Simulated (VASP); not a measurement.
A cell of KF (rock salt) near equilibrium:

```yaml
crystal:
  lattice:
    - [0.00000, 2.65578, 2.65578]
    - [2.65578, 0.00000, 2.65578]
    - [2.65578, 2.65578, 0.00000]
  atoms:
    - { symbol: K, position: [0.00000, 0.00000, 0.00000] }
    - { symbol: F, position: [0.50000, 0.50000, 0.50000] }
```

These are PBEsol GGA, VASP's PBE PAW potentials (set 64) (plane waves; VASP) values and carry that method's errors.

```json
[
 {"run": "as it is", "ΔE (meV/atom)": "0.0", "σxx": "-0.06", "σyy": "-0.06", "σzz": "-0.06", "largest shear component, with its sign (GPa)": "0.00", "gap (eV)": "6.12"},
 {"run": "after one change", "ΔE (meV/atom)": "0.0", "σxx": "-0.06", "σyy": "-0.06", "σzz": "-0.06", "largest shear component, with its sign (GPa)": "0.07", "gap (eV)": "6.12"}
]
```
Stress is in GPa, positive when the cell is compressed; gaps are those on the k-mesh, and 0.00 means metallic.

**Question.** Name the change that produced these shifts.
A. isotropic strain of +1.0 %
B. isotropic strain of -1.5 %
C. shear strain γ_yz = -0.5 %
D. uniaxial strain of +2.0 % along x

**Answer.** C, shear strain γ_yz = -0.5 %

The compound is KF in the rock salt structure.
